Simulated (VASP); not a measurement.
Set up this calculation in VASP 6.6.1, as the native input.

```
Task                   : single point
Functional             : PBE
Dispersion             : D3(BJ)
Potentials or basis    : VASP PAW PBE potentials, release 64 (S, C)
Cutoff                 : 520 eV
k mesh                 : 1 × 1 × 1
Occupations            : fermi-dirac, width 0.05 eV
Spin                   : no spin polarisation
Dipole correction      : no
Further INCAR settings : LREAL = Auto; ALGO = Normal; EDIFF = 1e-07; NBANDS = 82
```

The structure of CS2 lies in POSCAR:

```
CS2
1.0
    9.2831780000      0.0000000000      0.0000000000
    0.0000000000      9.2831780000      0.0000000000
    0.0000000000      0.0000000000      9.2831780000
S C
16 8
Direct
    0.1952133203      0.0034578676      0.9419403571
    0.2754121487     -0.0858111306      0.6254539124
    0.6841622556      0.8556013900      0.9473695323
    0.9613841294      0.6669483231      0.9330425421
    0.5092437094      0.9730396207      0.3270970351
    0.3808932674      0.6887619735      0.1976586036
    0.8304483659      0.9317391092      0.5845304270
    0.9968784397      0.8990994248      0.2966548740
    0.4658210798      0.2436019217      0.8493966183
    0.2417060192      0.4732107905      0.9486514209
    1.0023722480      0.4502337454      0.2472644605
    0.9090636849      0.5429929276      0.5544437476
    0.2959546828      0.4134683187      0.5261129324
    0.5298293322      0.6060747731      0.6833543427
    0.8251700010      0.2616345394      1.0219991473
    0.9298108902      0.2290594880      0.7048340558
    0.2209911304     -0.0503060482      0.7801100011
    0.8193314832      0.7604292409      0.9387625660
    0.4598856124      0.8347356907      0.2461333823
    0.9000581482      0.9146652149      0.4310700495
    0.3438046755      0.3461314649      0.9075340363
    0.9618473329      0.5033513308      0.4013173075
    0.4143839534      0.5128308431      0.6029077542
    0.8812176175      0.2384851395      0.8654471561
```

The cell was built by a generator and needn't be a form met in nature.

The input as run:

INCAR

```
PREC = Accurate
ENCUT = 520
EDIFF = 1E-7
ISMEAR = -1
SIGMA = 0.05
LREAL = Auto
LASPH = T
NELM = 100
ALGO = Normal
ISIF = 2
LWAVE = F
LCHARG = F
GGA = PE
IVDW = 12
NBANDS = 82
```

KPOINTS

```
Automatic mesh
0
Gamma
  1 1 1
```

Potentials or basis: VASP PAW PBE potentials, release 64 (S, C).

Command:

```console
$ cat potpaw_PBE.64/S/POTCAR potpaw_PBE.64/C/POTCAR > POTCAR
$ mpirun -np 1 vasp_gam > vasp.out
```

Results of the run:

```yaml
Pressure: -0.8 GPa
Largest_force: 2.288 eV/Å
Band_gap_on_the_k_mesh: 2.68 eV, direct
Dispersion_energy_per_atom: -0.122 eV
```

It took 120 s on 1 thread of Intel(R) Xeon(R) Platinum 8488C (Sapphire Rapids) (shared host), peak memory 0.63 GiB.
